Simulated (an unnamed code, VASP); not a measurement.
**Two plane-wave programs on SiSeS**

File INCAR:

```
ALGO = Normal
DIPOL = 0.5 0.5 0.500
EDIFF = 1E-6
ENCUT = 520
GGA = PE
IDIPOL = 3
ISIF = 2
ISMEAR = 0
IVDW = 12
LASPH = T
LCHARG = F
LDIPOL = T
LREAL = F
LWAVE = F
NBANDS = 15
NELM = 100
PREC = Accurate
SIGMA = 0.1
```

Contents of KPOINTS:

```
k-points
0
Gamma
  6 6 1
```

The input POSCAR:

```
SiSeS
1.0
    3.0619665600      0.0000000000      0.0000000000
   -1.5309832800      2.6517408265      0.0000000000
    0.0000000000      0.0000000000     32.0000000000
Si S Se
1 1 1
Direct
    0.0000000000      0.0000000000      0.5000000000
    0.3333333333      0.6666666667      0.5405787626
    0.6666666667      0.3333333333      0.4594212374
```

Input for the unnamed code:

```yaml
crystal:
  lattice:
    - [3.06196656, 0.0, 0.0]
    - [-1.53098328, 2.6517408265, 0.0]
    - [0.0, 0.0, 32.0]
  atoms:
    - { symbol: Si, position: [0.0, 0.0, 0.5] }
    - { symbol: S, position: [0.3333333333, 0.6666666667, 0.5405787626] }
    - { symbol: Se, position: [0.6666666667, 0.3333333333, 0.4594212374] }
  periodic: [true, true, false]
basis:
  ecutwfc: 420
kpoints:
  mp_grid: { grid: [6, 6, 1] }
hamiltonian:
  xc: pbe
  dispersion: d3bj
scf:
  occupations: { method: gaussian, width: 0.1 }
output:
  forces: true
  stress: true
  eigenvalues: true
```

The cell was built by a generator and needn't be a form met in nature.

Alike in both runs: task single point; functional PBE; dispersion D3(BJ); k mesh 6 × 6 × 1; occupations gaussian, width 0.1 eV; no spin polarisation.

```csv
,VASP,unnamed code
version,VASP 6.6.1,unnamed code
potentials or method,"VASP PAW PBE potentials, release 64 (Si, S, Se)","scalar-relativistic, plane waves, PAW"
plane-wave cutoff (eV),520,420
valence electrons in the cell,16,26
```

```csv
,VASP,unnamed code,unnamed code less VASP
gap on the k mesh at the Fermi level (eV),0.79,0.80,+0.008
least direct gap on the mesh (eV),1.88,1.89,+0.005
rms of the force components (eV/Å),2.053,2.026,-0.0276
```

Atom by atom the forces differ by 0.036 eV/Å (rms over components). The two sets of potentials don't hold the same shells in valence.
